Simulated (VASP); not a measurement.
# LuSe (Immm) in VASP: a series of runs

Runs on LuSe. Level: PBEsol. Tasks: single point.

Everything below comes from runs of VASP 6.6.1. Logs are shortened: lines on timing, memory, paths and dates and some standing lists are left out, and cuts for length are marked.

## Step 1: The cell of the first run

It takes space group Immm (No. 71, orthorhombic). The conventional cell has a = 3.690 Å, b = 4.240 Å, c = 5.552 Å, α = 90.00°, β = 90.00°, γ = 90.00°. Within 3.7 Å of Lu (site symmetry mmm) lie 6 Se at 2.78 to 2.81 Å and 2 Lu at 3.69 Å. Se (site symmetry mmm) has 6 Lu at 2.78 to 2.81 Å and 2 Se at 3.69 Å within 3.7 Å.

## Step 2: Single point, PBEsol

The input, INCAR:

```
SYSTEM = LuSe
  PREC = Accurate
  ENCUT = 520
  EDIFF = 1E-6
  ISMEAR = 0
  SIGMA = 0.15
  LREAL = .FALSE.
  LASPH = .TRUE.
  NELM = 60
  ALGO = Normal
  ISIF = 2
  LWAVE = .FALSE.
  LCHARG = .FALSE.
  GGA = PS
  NBANDS = 22
```

The input, KPOINTS:

```
Automatic mesh
0
G
  14 14 14
  0 0 0
```

The input, POSCAR:

```
LuSe
1.0
   -0.1943043578      2.8035343055      2.7757765401
    2.8035343055     -0.1943043578      2.7757765401
    2.6092299477      2.6092299477      0.0000000000
Lu Se
1 1
Direct
    0.5000000000      0.5000000000      0.5000000000
    0.0000000000      0.0000000000      0.0000000000
```

Potentials or basis: VASP PAW PBE potentials, release 64 (Lu, Se).

Launch:

```console
cat potpaw_PBE.64/Lu/POTCAR potpaw_PBE.64/Se/POTCAR > POTCAR
mpirun -np 1 vasp_std > vasp.out
```

OUTCAR:

```text
SYSTEM = LuSe
   PREC = Accurate
   ENCUT = 520
   EDIFF = 1E-6
   ISMEAR = 0
   LREAL = .FALSE.
   LASPH = .TRUE.
   NELM = 60
   ISIF = 2
   GGA = PS

 ion  position               nearest neighbor table
   1  0.500  0.500  0.500-   2 2.78   2 2.78   2 2.81   2 2.81   2 2.81   2 2.81
   2  0.000  0.000  0.000-   1 2.78   1 2.78   1 2.81   1 2.81   1 2.81   1 2.81

  LATTYP: Found a body centered orthorhombic cell.
 ALAT       =     3.6900083794
 B/A-ratio  =     1.1489361702
 C/A-ratio  =     1.5044825132

  Lattice vectors:

 A1 = (   0.1943043578,  -2.8035343055,  -2.7757765401)
 A2 = (  -0.1943043578,   2.8035343055,  -2.7757765401)
 A3 = (   2.8035343055,  -0.1943043578,   2.7757765401)

Analysis of symmetry for initial positions (statically):
=====================================================================
 Subroutine PRICEL returns:
 Original cell was already a primitive cell.

 Routine SETGRP: Setting up the symmetry group for a
 body centered orthorhombic supercell.

 Subroutine GETGRP returns: Found  8 space group operations
 (whereof  8 operations were pure point group operations)
 out of a pool of  8 trial point group operations.

The static configuration has the point symmetry D_2h.

Analysis of symmetry for dynamics (positions and initial velocities):
=====================================================================
 Subroutine PRICEL returns:
 Original cell was already a primitive cell.

 Routine SETGRP: Setting up the symmetry group for a
 body centered orthorhombic supercell.

 Subroutine GETGRP returns: Found  8 space group operations
 (whereof  8 operations were pure point group operations)
 out of a pool of  8 trial point group operations.

The dynamic configuration has the point symmetry D_2h.

 Subroutine INISYM returns: Found  8 space group operations
 (whereof  8 operations are pure point group operations),
 and found     1 'primitive' translations

----------------------------------------------------------------------------------------

                                     Primitive cell

  volume of cell :      43.4245

  direct lattice vectors                    reciprocal lattice vectors
    -0.194304358  2.803534305  2.775776540    -0.166786827  0.166786827  0.180129774
     2.803534305 -0.194304358  2.775776540     0.166786827 -0.166786827  0.180129774
     2.609229948  2.609229948  0.000000000     0.191627419  0.191627419 -0.180129774

  length of vectors
     3.949999264  3.949999264  3.690008379     0.296786838  0.296786838  0.325405702

  position of ions in fractional coordinates (direct lattice)
     0.500000000  0.500000000  0.500000000
     0.000000000  0.000000000  0.000000000

  ion indices of the primitive-cell ions
   primitive index   ion index
                 1           1
                 2           2

----------------------------------------------------------------------------------------

 KPOINTS: Automatic mesh

Automatic generation of k-mesh.
 Grid dimensions read from file:
 generate k-points for:   14   14   14

 Generating k-lattice:

  Cartesian coordinates                     Fractional coordinates (reciprocal lattice)
    -0.011913345  0.011913345  0.012866412     0.071428571  0.000000000  0.000000000
     0.011913345 -0.011913345  0.012866412     0.000000000  0.071428571  0.000000000
     0.013687673  0.013687673 -0.012866412    -0.000000000 -0.000000000  0.071428571

  Length of vectors
     0.021199060  0.021199060  0.023243264

  Shift w.r.t. Gamma in fractional coordinates (k-lattice)
     0.000000000  0.000000000  0.000000000

 Subroutine IBZKPT returns following result:
 ===========================================

 Found    428 irreducible k-points:

 Following reciprocal coordinates:
            Coordinates               Weight
  0.000000  0.000000  0.000000      1.000000
  0.071429  0.000000  0.000000      4.000000
  0.142857  0.000000  0.000000      4.000000
  0.214286  0.000000  0.000000      4.000000
  0.285714 -0.000000  0.000000      4.000000
  0.357143 -0.000000  0.000000      4.000000
[... 16 lines left out ...]
  0.214286  0.142857  0.000000      4.000000
  0.285714  0.142857  0.000000      4.000000
 [... further k-points ...]
   k-points           NKPTS =    428   k-points in BZ     NKDIM =    428   number of bands    NBANDS=     22
   number of dos      NEDOS =    301   number of ions     NIONS =      2
   total plane-waves  NPLWV =  25200
   dimension x,y,z NGX =    30 NGY =   30 NGZ =   28
   dimension x,y,z NGXF=    60 NGYF=   60 NGZF=   56
   ions per type =               1   1
   NGX,Y,Z   is equivalent  to a cutoff of  12.63, 12.63, 12.61 a.u.
   NGXF,Y,Z  is equivalent  to a cutoff of  25.25, 25.25, 25.23 a.u.
 SYSTEM =  LuSe
   PREC   = accura    normal or accurate (medium, high low for compatibility)
   ISTART =      0    job   : 0-new  1-cont  2-samecut
   ICHARG =      2    charge: 1-file 2-atom 10-const
   ISPIN  =      1    spin polarized calculation?
   LNONCOLLINEAR =      F non collinear calculations
   LSORBIT =      F    spin-orbit coupling
   LASPH  =      T    aspherical Exc in radial PAW
   ENCUT  =  520.0 eV  38.22 Ry    6.18 a.u.   7.34  7.34  6.86*2*pi/ulx,y,z
   NELM   =     60;   NELMIN=  2; NELMDL= -5     # of ELM steps
   EDIFF  = 0.1E-05   stopping-criterion for ELM
   LREAL  =      F    real-space projection
   EDIFFG = 0.1E-04   stopping-criterion for IOM
   NSW    =      0    number of steps for IOM
   IBRION =     -1    ionic relax: 0-MD 1-quasi-New 2-CG
   NFREE  =      0    steps in history (QN), initial steepest desc. (CG)
   ISIF   =      2    stress and relaxation
   ISYM   =      2    0-nonsym 1-usesym 2-fastsym
   POTIM  = 0.5000    time-step for ionic-motion
   TEBEG  =    0.0;   TEEND  =   0.0 temperature during run
   PSTRESS=    0.0 pullay stress
   NELECT =      31.0000    total number of electrons
   NUPDOWN=      -1.0000    fix difference up-down
   EMIN   =  10.00;   EMAX   =-10.00  energy-range for DOS
   EFERMI =   0.00;   METHOD = LEGACY
   ISMEAR =     0;   SIGMA  =   0.15  broadening in eV -4-tet -1-fermi 0-gaus
   EFERMI_NEDOS =   21; number of points for ismear=-14 and -15
   IALGO  =     38    algorithm
   IMIX   =      4    mixing-type and parameters
     AMIX     =   0.40;   BMIX     =  1.00
     AMIX_MAG =   1.60;   BMIX_MAG =  1.00
  volume/ion in A,a.u.               =      21.71       146.52
  Fermi-wavevector in a.u.,A,eV,Ry     =   1.463133  2.764920 29.126768  2.140757
  Thomas-Fermi vector in A             =   2.579264
   LORBIT       =      0    0 simple, 1 ext, 2 COOP (PROOUT), +10 PAW based schemes
   GGA     = PS    functional components
   LHFCALC =     F    Hartree Fock is set to
   AEXX    =    0.0000 exact exchange contribution
   IVDW    =     0    specifies the selected vdW correction
   LEPSILON=     F    determine dielectric tensor
   LRPA    =     F    only Hartree local field effects (RPA)
 non-spin polarized calculation
 Gauss-broadening in eV      SIGMA  =   0.15
  energy-cutoff  :      520.00
  volume of cell :       43.42
 maximum number of plane-waves:      1188
 NGX is ok and might be reduce to    30
   NGX = 15   NGY = 15   NGZ = 13

 number of electron      31.0000003 magnetization

 Free energy of the ion-electron system (eV)
  ---------------------------------------------------
  ext. energy  EPLUGINS =         0.00000000
  ---------------------------------------------------
  free energy    TOTEN  =       -12.00092194 eV

  energy without entropy =      -11.99102398  energy(sigma->0) =      -11.99597296

 E-fermi :   5.6305     XC(G=0): -11.2427

 val. band max:        5.6288515204   @ k =   0.1429   0.0000   0.4286
 cond. band min:       5.6369078172   @ k =   0.3571   0.1429   0.0714
 fundamental gap:      0.0080562967
 Fermi energy:         5.6304664203

 k-point     1 :       0.0000    0.0000    0.0000
  band No.  band energies     occupation
      1     -51.6205      2.00000
      2     -22.3274      2.00000
      3     -22.2886      2.00000
      4     -22.2239      2.00000
      5     -10.1078      2.00000
      6      -0.5169      2.00000
[... 14 lines left out ...]
     21       6.5990      0.00000
     22      12.3655      0.00000

 k-point     2 :       0.0714    0.0000    0.0000
  band No.  band energies     occupation
      1     -51.6203      2.00000
      2     -22.3329      2.00000
      3     -22.2921      2.00000
      4     -22.2247      2.00000
      5     -10.0576      2.00000
      6      -0.5244      2.00000
[... 14 lines left out ...]
     21       6.8205      0.00000
     22      12.5398      0.00000

 k-point     3 :       0.1429    0.0000    0.0000
  band No.  band energies     occupation
      1     -51.6198      2.00000
      2     -22.3522      2.00000
      3     -22.2975      2.00000
      4     -22.2270      2.00000
      5      -9.9132      2.00000
      6      -0.5625      2.00000
[... 14 lines left out ...]
     21       7.5175      0.00000
     22      12.9809      0.00000

 k-point     4 :       0.2143    0.0000    0.0000
  band No.  band energies     occupation
      1     -51.6190      2.00000
      2     -22.3847      2.00000
      3     -22.3004      2.00000
      4     -22.2303      2.00000
      5      -9.6937      2.00000
      6      -0.6810      2.00000
[... 14 lines left out ...]
     21       8.5983      0.00000
     22      13.0973      0.00000

 k-point     5 :       0.2857   -0.0000    0.0000
  band No.  band energies     occupation
      1     -51.6181      2.00000
      2     -22.4223      2.00000
      3     -22.3014      2.00000
      4     -22.2339      2.00000
      5      -9.4319      2.00000
      6      -1.0408      2.00000
[... 14 lines left out ...]
     21       9.5757      0.00000
     22      12.5388      0.00000

 k-point     6 :       0.3571   -0.0000    0.0000
  band No.  band energies     occupation
      1     -51.6174      2.00000
      2     -22.4564      2.00000
      3     -22.3018      2.00000
      4     -22.2372      2.00000
      5      -9.1751      2.00000
      6      -1.5725      2.00000
[... 14 lines left out ...]
     21      10.3677      0.00000
     22      12.4715      0.00000

 k-point     7 :       0.4286    0.0000    0.0000
  band No.  band energies     occupation
      1     -51.6168      2.00000
      2     -22.4800      2.00000
      3     -22.3018      2.00000
      4     -22.2395      2.00000
      5      -8.9825      2.00000
      6      -1.9756      2.00000
[... 324 lines left out ...]
      6      -0.5933      2.00000
[... 14 lines left out ...]
     21       8.2198      0.00000
     22      13.1525      0.00000

 k-point    21 :      -0.0714    0.0714    0.0000
  band No.  band energies     occupation
      1     -51.6201      2.00000
      2     -22.3430      2.00000
      3     -22.2952      2.00000
      4     -22.2248      2.00000
      5      -9.9841      2.00000
      6      -0.5420      2.00000
[... 14 lines left out ...]
     21       7.3885      0.00000
     22      12.7439      0.00000

 k-point    22 :       0.1429    0.1429    0.0000
  band No.  band energies     occupation
      1     -51.6193      2.00000
      2     -22.3411      2.00000
      3     -22.3219      2.00000
      4     -22.2329      2.00000
      5      -9.8404      2.00000
      6      -0.5521      2.00000
[... 14 lines left out ...]
     21       9.2473      0.00000
     22      13.4740      0.00000

 k-point    23 :       0.2143    0.1429    0.0000
  band No.  band energies     occupation
      1     -51.6186      2.00000
      2     -22.3640      2.00000
      3     -22.3255      2.00000
      4     -22.2374      2.00000
      5      -9.6892      2.00000
      6      -0.6205      2.00000
[... 14 lines left out ...]
     21      10.3027      0.00000
     22      13.7941      0.00000

 k-point    24 :       0.2857    0.1429    0.0000
  band No.  band energies     occupation
      1     -51.6178      2.00000
      2     -22.3999      2.00000
      3     -22.3230      2.00000
      4     -22.2416      2.00000
      5      -9.4880      2.00000
      6      -0.8241      2.00000
[... 14 lines left out ...]
     21      11.0853      0.00000
     22      13.2219      0.00000

 [... further k-points ...]
[... 5 lines left out ...]
  --------------------------------------------------------------------------------------
  -------------------------------------------------------------------------------------
  Total       -0.2788653     -0.2788653     -0.0085915      0.6180630      0.0000000      0.0000000
  in kB      -10.2889253    -10.2889253     -0.3169884     22.8038514      0.0000000      0.0000000
  external PRESSURE =      -6.9649464 kB  Pullay stress =       0.0000000 kB

 VOLUME and BASIS-vectors are now :
 -----------------------------------------------------------------------------
  energy-cutoff  :      520.00
  volume of cell :       43.42
      direct lattice vectors                 reciprocal lattice vectors
    -0.194304358  2.803534305  2.775776540    -0.166786827  0.166786827  0.180129774
     2.803534305 -0.194304358  2.775776540     0.166786827 -0.166786827  0.180129774
     2.609229948  2.609229948  0.000000000     0.191627419  0.191627419 -0.180129774

 POSITION                                       TOTAL-FORCE (eV/Angst)
 -----------------------------------------------------------------------------------
      2.60923      2.60923      2.77578        -0.000000      0.000000      0.000000
      0.00000      0.00000      0.00000         0.000000     -0.000000      0.000000
 -----------------------------------------------------------------------------------
    total drift:                                0.000000     -0.000000      0.000000

  FREE ENERGIE OF THE ION-ELECTRON SYSTEM (eV)
  ---------------------------------------------------
  free  energy   TOTEN  =       -12.0009219402 eV

  energy  without entropy=      -11.9910239793  energy(sigma->0) =      -11.99597296
```

It took 8.3 min on 1 thread of Intel Xeon 6975P-C, shared host; peak memory 0.53 GiB.

What came out:

```yaml
Free_energy: -12.0009 eV
Pressure: -0.7 GPa
```

Caveat: the PAW data sets were made with another functional, which shifts forces and pressure a little; spin-orbit coupling is left out, which moves the levels of the heavy elements.

(Continued in part 2 of 2.)
